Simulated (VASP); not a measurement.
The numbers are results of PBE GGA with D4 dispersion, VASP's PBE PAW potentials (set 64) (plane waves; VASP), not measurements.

The input files of a VASP run:

**INCAR**
```
# general
SYSTEM  =  Ca
PREC    =  Accurate
ENCUT   =  520
LREAL   =  .FALSE.
LASPH   =  .TRUE.

# electronic loop
EDIFF   =  1E-6
NELM    =  100
ALGO    =  Normal

# smearing
ISMEAR  =  1
SIGMA   =  0.1

# functional
GGA     =  PE
IVDW    =  13

# ions
IBRION  =  2
NSW     =  60
ISIF    =  3
EDIFFG  =  -0.01

# output
LWAVE   =  .FALSE.
LCHARG  =  .FALSE.
```

POSCAR:
```
Ca
1.0
  0.0000000000   2.7555151340   2.7555151340
  2.7555151340   0.0000000000   2.7555151340
  2.7555151340   2.7555151340   0.0000000000
Ca
1
Cart
  0.0000000000   0.0000000000   0.0000000000
```

KPOINTS:
```
Automatic mesh
0
Gamma
10 10 10
0 0 0
```

POTCAR, in this order: Ca_sv (PBE.64 set). Program: vasp_std.

The run wrote:

**OSZICAR**
```
       N       E                     dE             d eps       ncg     rms          rms(c)
DAV:   1     0.652709687463E+02    0.65271E+02   -0.52006E+03   846   0.101E+03
DAV:   2    -0.629870753104E+00   -0.65901E+02   -0.65634E+02   880   0.233E+02
DAV:   3    -0.190190916336E+01   -0.12720E+01   -0.12667E+01  1290   0.341E+01
DAV:   4    -0.194062944956E+01   -0.38720E-01   -0.38697E-01  1278   0.493E+00
DAV:   5    -0.194147461524E+01   -0.84517E-03   -0.84417E-03  1392   0.427E-01    0.221E+00
DAV:   6    -0.193373488268E+01    0.77397E-02   -0.11717E-02  1093   0.137E+00    0.135E+00
DAV:   7    -0.193133616081E+01    0.23987E-02   -0.17028E-02  1057   0.182E+00    0.105E-01
DAV:   8    -0.193091489098E+01    0.42127E-03   -0.21344E-03  1012   0.492E-01    0.203E-02
DAV:   9    -0.193092477139E+01   -0.98804E-05   -0.11728E-04  1295   0.891E-02    0.616E-03
DAV:  10    -0.193092545769E+01   -0.68630E-06   -0.65240E-06  1146   0.288E-02
   1 F= -.21067218E+01 E0= -.21067413E+01  d E =-.210672E+01
```

OUTCAR:
```
------------------------ aborting loop because EDIFF is reached ----------------------------------------
  Edisp (eV):   -0.17580
  FORCE on cell =-STRESS in cart. coord.  units (eV):
  Direction    XX          YY          ZZ          XY          YZ          ZX
  --------------------------------------------------------------------------------------
  Total      -0.00529    -0.00529    -0.00529    -0.00000    -0.00000     0.00000
  in kB      -0.20265    -0.20265    -0.20265    -0.00000    -0.00000     0.00000
  external pressure =       -0.20 kB  Pullay stress =        0.00 kB
  volume of cell :       41.84
      direct lattice vectors                 reciprocal lattice vectors
     0.000000000  2.755515134  2.755515134    -0.181454275  0.181454275  0.181454275
     2.755515134  0.000000000  2.755515134     0.181454275 -0.181454275  0.181454275
     2.755515134  2.755515134  0.000000000     0.181454275  0.181454275 -0.181454275
 POSITION                                       TOTAL-FORCE (eV/Angst)
 -----------------------------------------------------------------------------------
      0.00000      0.00000      0.00000        -0.000000      0.000000     -0.000000
 -----------------------------------------------------------------------------------
    total drift:                               -0.000000     -0.000000     -0.000000
  FREE ENERGIE OF THE ION-ELECTRON SYSTEM (eV)
  ---------------------------------------------------
  free  energy   TOTEN  =        -2.1067217572 eV

  energy  without entropy=       -2.1067805165  energy(sigma->0) =       -2.10674134

 reached required accuracy - stopping structural energy minimisation
```
(Selected blocks of OUTCAR.)

**OUTCAR**
```
 val. band max:        2.0110138223   @ k =  -0.3000   0.4000   0.1000

 cond. band min:       2.0846346479   @ k =  -0.4000   0.2000   0.0000


 Fermi energy:         2.0208982306

 k-point     1 :       0.0000    0.0000    0.0000
  band No.  band energies     occupation
      1     -40.0168      2.00000
      2     -20.9320      2.00000
      3     -20.9320      2.00000
      4     -20.9320      2.00000
      5      -2.0478      2.00000
      6       4.3355      0.00000
      7       4.3355      0.00000
      8       4.3355      0.00000
      9       5.4142      0.00000

 k-point     2 :       0.1000    0.0000    0.0000
  band No.  band energies     occupation
      1     -40.0155      2.00000
      2     -20.9458      2.00000
      3     -20.9339      2.00000
      4     -20.9339      2.00000
      5      -1.8759      2.00000
      6       4.1529      0.00000
      7       4.3984      0.00000
      8       4.3984      0.00000
      9       5.3612      0.00000

 k-point     3 :       0.2000    0.0000    0.0000
  band No.  band energies     occupation
      1     -40.0120      2.00000
      2     -20.9818      2.00000
      3     -20.9388      2.00000
      4     -20.9388      2.00000
      5      -1.3776      2.00000
      6       3.6968     -0.00000
      7       4.4872      0.00000
      8       4.4872      0.00000
      9       5.3378      0.00000

 k-point     4 :       0.3000    0.0000    0.0000
  band No.  band energies     occupation
      1     -40.0076      2.00000
      2     -21.0257      2.00000
      3     -20.9449      2.00000
      4     -20.9449      2.00000
      5      -0.6077      2.00000
      6       3.1013     -0.00000
      7       4.4127      0.00000
      8       4.4127      0.00000
      9       5.5791      0.00000

 k-point     5 :       0.4000    0.0000    0.0000
  band No.  band energies     occupation
      1     -40.0041      2.00000
      2     -21.0610      2.00000
      3     -20.9498      2.00000
...
```

The crystal is Ca in the fcc structure, a metal: the "val. band max" and "cond. band min" are only the levels of the k-mesh next to the Fermi energy, not the edges of a gap. It was relaxed first. The start is the result of an earlier pass.
